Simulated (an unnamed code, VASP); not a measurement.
# Be3BiSb (antiperovskite type (invented)): VASP beside the unnamed code

Aim: how closely do two programs agree when they are given the same cell, functional and k mesh? The cell is generated by rule, not measured, and may not be a known phase. The cell is taken from a series of runs on this material, whose earlier steps may have relaxed, scaled, displaced or heated it; both programs get it as it stands.

Method: plane waves, with VASP 6.6.1 beside it; PBE, in the unnamed code.

## Step 1: The starting structure

It takes space group Pm-3m (No. 221, cubic). Conventional cell: a = 5.194 Å, b = 5.194 Å, c = 5.194 Å, α = 90.00°, β = 90.00°, γ = 90.00°. Nearest to Bi lie 12 Be at 3.67 Å. Nearest to Sb lie 6 Be at 2.60 Å. Nearest to Be lie 2 Sb at 2.60 Å. Farther neighbours are not listed.

Structure file:

```xyz
5
Lattice="5.1940 0.0000 0.0000 0.0000 5.1940 0.0000 0.0000 0.0000 5.1940" Properties=species:S:1:pos:R:3 pbc="T T T"
Bi    0.0000    0.0000    0.0000
Sb    2.5970    2.5970    2.5970
Be    2.5970    2.5970    0.0000
Be    2.5970    0.0000    2.5970
Be    0.0000    2.5970    2.5970
```

## Step 2: VASP: relaxation of cell and atoms, PBE

The relaxed volume is the usual yardstick between codes: in a stiff, nearly cubic crystal its relative difference is about their pressure difference at one cell divided by the bulk modulus.

Lines of VASP's logs that name or quote its potential files are left out.

Contents of INCAR:

```
PREC = Accurate
ENCUT = 600
EDIFF = 1E-7
ISMEAR = 0
SIGMA = 0.1
LREAL = F
LASPH = T
NELM = 60
ALGO = Normal
ISIF = 3
LWAVE = F
LCHARG = F
GGA = PE
IBRION = 2
NSW = 100
EDIFFG = -0.05
```

Contents of POSCAR:

```
Be3BiSb
1.0
    5.1940000000      0.0000000000      0.0000000000
    0.0000000000      5.1940000000      0.0000000000
    0.0000000000      0.0000000000      5.1940000000
Bi Sb Be
1 1 3
Direct
    0.0000000000      0.0000000000      0.0000000000
    0.5000000000      0.5000000000      0.5000000000
    0.5000000000      0.5000000000      0.0000000000
    0.5000000000      0.0000000000      0.5000000000
    0.0000000000      0.5000000000      0.5000000000
```

Contents of KPOINTS:

```
regular mesh
0
Gamma
  4 4 4
```

PAW data sets: Bi_d, Sb and Be (PBE family, release 64).

Started as:

```sh
mpirun -np 1 vasp_std > vasp.out
```

Numbers of over 12 decimals in the logs are rounded to 6 here.

What it wrote:

```text
[banner, memory and clock lines left out]
POSCAR found type information on POSCAR BiSbBe
 POSCAR found :  3 types and       5 ions
 LDA part: xc-table for (Slater+PW92), standard interpolation
 POSCAR, INCAR and KPOINTS ok, starting setup
 FFT: planning ... GRIDC
 FFT: planning ... GRID_SOFT
 FFT: planning ... GRID
 WAVECAR not read
 entering main loop
N       E                     dE             d eps       ncg     rms          rms(c)
DAV:   1     0.162898223990E+03    0.16290E+03   -0.12172E+04   340   0.148E+03
DAV:   2    -0.393149604039E+00   -0.16329E+03   -0.16128E+03   361   0.314E+02
DAV:   3    -0.125545852384E+02   -0.12161E+02   -0.12032E+02   458   0.973E+01
DAV:   4    -0.128871843274E+02   -0.33260E+00   -0.32326E+00   434   0.167E+01
DAV:   5    -0.129010686946E+02   -0.13884E-01   -0.13793E-01   511   0.309E+00    0.328E+00
DAV:   6    -0.128691449040E+02    0.31924E-01   -0.13427E-01   436   0.145E+00    0.193E+00
DAV:   7    -0.128772166882E+02   -0.80718E-02   -0.51589E-02   404   0.157E+00    0.560E-01
DAV:   8    -0.128792339515E+02   -0.20173E-02   -0.57863E-03   455   0.422E-01    0.175E-01
DAV:   9    -0.128794048243E+02   -0.17087E-03   -0.24129E-03   416   0.251E-01    0.658E-02
DAV:  10    -0.128793967085E+02    0.81158E-05   -0.15699E-04   422   0.636E-02    0.534E-02
DAV:  11    -0.128794059073E+02   -0.91988E-05   -0.21020E-05   436   0.296E-02    0.905E-03
DAV:  12    -0.128794060130E+02   -0.10564E-06   -0.16711E-05   441   0.148E-02    0.106E-02
DAV:  13    -0.128794067342E+02   -0.72125E-06   -0.25022E-06   420   0.137E-02    0.387E-03
DAV:  14    -0.128794066943E+02    0.39912E-07   -0.34838E-07   407   0.302E-03
   1 F= -.12879407E+02 E0= -.12856684E+02  d E =-.128794E+02
[...]
2 F= -.13947029E+02 E0= -.13936334E+02  d E =-.106762E+01
[...]
3 F= -.14042676E+02 E0= -.14032327E+02  d E =-.116327E+01
       N       E                     dE             d eps       ncg     rms          rms(c)
DAV:   1    -0.140609176340E+02   -0.18242E-01   -0.47213E-01   415   0.885E+00    0.640E-01
DAV:   2    -0.140463923405E+02    0.14525E-01   -0.33904E-02   375   0.235E+00    0.275E-01
DAV:   3    -0.140439127615E+02    0.24796E-02   -0.10333E-02   510   0.123E+00    0.289E-02
DAV:   4    -0.140438989903E+02    0.13771E-04   -0.24412E-04   351   0.975E-02    0.204E-02
DAV:   5    -0.140439139636E+02   -0.14973E-04   -0.48951E-05   444   0.753E-02    0.114E-02
DAV:   6    -0.140439188992E+02   -0.49356E-05   -0.71644E-06   364   0.236E-02    0.221E-03
DAV:   7    -0.140439186440E+02    0.25524E-06   -0.95669E-07   429   0.547E-03    0.924E-04
DAV:   8    -0.140439184056E+02    0.23836E-06   -0.15768E-07   248   0.183E-03    0.394E-04
DAV:   9    -0.140439184775E+02   -0.71893E-07   -0.32970E-08   200   0.180E-03
   4 F= -.14043918E+02 E0= -.14033433E+02  d E =-.116451E+01
[... lines that VASP prints between these steps are left out, but for these:]
 ZBRENT: extrapolating
 reached required accuracy - stopping structural energy minimisation
```

OUTCAR, selected parts (step 2):

```text
 ion  position               nearest neighbor table
   1  0.000  0.000  0.000-
   2  0.500  0.500  0.500-   3 2.60   4 2.60   5 2.60   3 2.60   4 2.60   5 2.60
   3  0.500  0.500  0.000-   2 2.60   2 2.60
   4  0.500  0.000  0.500-   2 2.60   2 2.60
   5  0.000  0.500  0.500-   2 2.60   2 2.60

----------------------------------------------------------------------------------------

  volume of cell :     140.1218

  direct lattice vectors                    reciprocal lattice vectors
     5.194000000  0.000000000  0.000000000     0.192529842  0.000000000  0.000000000
     0.000000000  5.194000000  0.000000000     0.000000000  0.192529842  0.000000000
     0.000000000  0.000000000  5.194000000     0.000000000  0.000000000  0.192529842

 Following reciprocal coordinates:
            Coordinates               Weight
  0.000000  0.000000  0.000000      1.000000
  0.250000  0.000000  0.000000      6.000000
  0.500000  0.000000  0.000000      3.000000
  0.250000  0.250000  0.000000     12.000000
  0.500000  0.250000  0.000000     12.000000
  0.500000  0.500000  0.000000      3.000000
  0.250000  0.250000  0.250000      8.000000
  0.500000  0.250000  0.250000     12.000000
  0.500000  0.500000  0.250000      6.000000
  0.500000  0.500000  0.500000      1.000000
   k-points           NKPTS =     10   k-points in BZ     NKDIM =     10   number of bands    NBANDS=     17
   number of dos      NEDOS =    301   number of ions     NIONS =      5
   total plane-waves  NPLWV =  74088
   dimension x,y,z NGX =    42 NGY =   42 NGZ =   42
   dimension x,y,z NGXF=    84 NGYF=   84 NGZF=   84
   ions per type =               1   1   3
   NGX,Y,Z   is equivalent  to a cutoff of  13.44, 13.44, 13.44 a.u.
   NGXF,Y,Z  is equivalent  to a cutoff of  26.89, 26.89, 26.89 a.u.
 SYSTEM =  unknown system
[...]
--------------------------------------- Ionic step        4  -------------------------------------------

 number of electron      26.0000007 magnetization

 Free energy of the ion-electron system (eV)
  ---------------------------------------------------
  PAW double counting   =      2378.77861495    -2293.78408703
  entropy T*S    EENTRO =        -0.02097162
  ext. energy  EPLUGINS =         0.00000000
  ---------------------------------------------------
  free energy    TOTEN  =       -14.04391848 eV

  energy without entropy =      -14.02294686  energy(sigma->0) =      -14.03343267

 E-fermi :   5.3935

 val. band max:        5.3913621739   @ k =   0.5000   0.5000   0.0000
 cond. band min:       5.3993565331   @ k =   0.2500   0.2500   0.0000
 fundamental gap:      0.0079943591
 Fermi energy:         5.3935022788

 k-point     1 :       0.0000    0.0000    0.0000
  band No.  band energies     occupation
      1     -16.6664      2.00000
      2     -16.6664      2.00000
      3     -16.6663      2.00000
      4     -16.6663      2.00000
      5     -16.6663      2.00000
      6      -6.3906      2.00000
      7      -3.7990      2.00000
      8       0.9320      2.00000
      9       0.9320      2.00000
     10       0.9320      2.00000
     11       4.5588      2.00000
     12       4.5588      2.00000
     13       5.7493      0.00000
     14       5.7493      0.00000
     15       5.7493      0.00000
     16       7.1265      0.00000
     17       8.4129      0.00000

 k-point     2 :       0.2500    0.0000    0.0000
  band No.  band energies     occupation
      1     -16.6672      2.00000
      2     -16.6672      2.00000
      3     -16.6663      2.00000
      4     -16.6662      2.00000
      5     -16.6635      2.00000
      6      -6.1155      2.00000
      7      -4.2149      2.00000
      8       0.6867      2.00000
      9       1.1858      2.00000
     10       1.1858      2.00000
     11       3.9522      2.00000
     12       4.7835      2.00000
     13       5.1920      1.99561
     14       5.1920      1.99561
     15       6.3344      0.00000
     16       7.5569      0.00000
     17       8.1092      0.00000

 k-point     3 :       0.5000    0.0000    0.0000
  band No.  band energies     occupation
      1     -16.6682      2.00000
      2     -16.6682      2.00000
      3     -16.6662      2.00000
      4     -16.6662      2.00000
      5     -16.6606      2.00000
      6      -5.6051      2.00000
      7      -4.8781      2.00000
      8       0.6879      2.00000
      9       1.5198      2.00000
     10       1.5198      2.00000
     11       3.0124      2.00000
     12       4.4918      2.00000
     13       4.4918      2.00000
     14       5.1240      1.99986
     15       6.7736      0.00000
     16       8.5319      0.00000
     17       8.7575      0.00000

------------------------ aborting loop because EDIFF is reached ----------------------------------------

  FORCE on cell =-STRESS in cart. coord.  units (eV):
  Direction    XX          YY          ZZ          XY          YZ          ZX
  --------------------------------------------------------------------------------------
  augment   116.07091   116.07091   116.07091    -0.00000     0.00000    -0.00000
  -------------------------------------------------------------------------------------
  Total        0.0254494      0.0254494      0.0254494      0.0000000      0.0000000     -0.0000000
  in kB        0.3885212      0.3885212      0.3885212      0.0000000      0.0000000     -0.0000000
  external PRESSURE =       0.3885212 kB  Pullay stress =       0.0000000 kB

 VOLUME and BASIS-vectors are now :
 -----------------------------------------------------------------------------
  energy-cutoff  :      600.00
  volume of cell :      104.95
      direct lattice vectors                 reciprocal lattice vectors
     4.716909807  0.000000000 -0.000000000     0.212003206  0.000000000 -0.000000000
    -0.000000000  4.716909807  0.000000000    -0.000000000  0.212003206  0.000000000
     0.000000000 -0.000000000  4.716909807     0.000000000  0.000000000  0.212003206

 POSITION                                       TOTAL-FORCE (eV/Angst)
 -----------------------------------------------------------------------------------
      0.00000      0.00000      0.00000         0.000000      0.000000      0.000000
      2.35845      2.35845      2.35845        -0.000000      0.000000      0.000000
      2.35845      2.35845     -0.00000        -0.000000     -0.000000      0.000000
      2.35845      0.00000      2.35845        -0.000000     -0.000000      0.000000
     -0.00000      2.35845      2.35845        -0.000000     -0.000000      0.000000
 -----------------------------------------------------------------------------------
    total drift:                               -0.000000     -0.000000     -0.000000

  FREE ENERGIE OF THE ION-ELECTRON SYSTEM (eV)
  ---------------------------------------------------
  free  energy   TOTEN  =       -14.0439184775 eV

  energy  without entropy=      -14.0229468614  energy(sigma->0) =      -14.03343267

 reached required accuracy - stopping structural energy minimisation

[... 7 further parts left out ...]
```

(Continued in part 2 of 2.)

[Lines on the potential files, build, host, timing and source positions are cut from VASP's logs without a mark.]

[Logs are printed without paths, hosts, clocks, repeated set-up lines and the standing remarks that a program may print on its own settings, such as how far it seeks lower states.]

[Hosts, paths, dates, database ids (printed as entryN), source tags and the programs' standing remarks are cut or masked in the printed files.]

[VASP runs that did not converge can be left out without a line of their own.]
